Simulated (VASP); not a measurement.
A cell of CdF$_{2}$ (fluorite) near equilibrium:

```yaml
crystal:
  lattice:
    - [0.00000, 2.74637, 2.74637]
    - [2.74637, 0.00000, 2.74637]
    - [2.74637, 2.74637, 0.00000]
  atoms:
    - { symbol: Cd, position: [0.00000, 0.00000, 0.00000] }
    - { symbol: F, position: [0.25000, 0.25000, 0.25000] }
    - { symbol: F, position: [0.75000, 0.75000, 0.75000] }
```

Computed with PBE GGA, VASP's PBE PAW potentials (set 64) (plane waves; VASP).

```csv
run,ΔE (meV/atom),σxx,σyy,σzz,"largest shear component, with its sign (GPa)",largest force (eV/Å),gap (eV)
as it is,0.0,-0.23,-0.23,-0.23,0.00,0.000,2.88
after one change,1.4,-0.05,-0.06,-0.05,-0.80,0.054,2.89
```
Stress is in GPa, positive when the cell is compressed; gaps are those on the k-mesh, and 0.00 means metallic.

Task: Which change was made?
A) biaxial strain of -3.0 % in the xz plane
B) shear strain γ_xz = +4.0 %
C) shear strain γ_xz = +1.0 %
D) isotropic strain of +3.0 %

Result: B, shear strain γ_xz = +4.0 %

The compound is CdF2 in the fluorite structure.
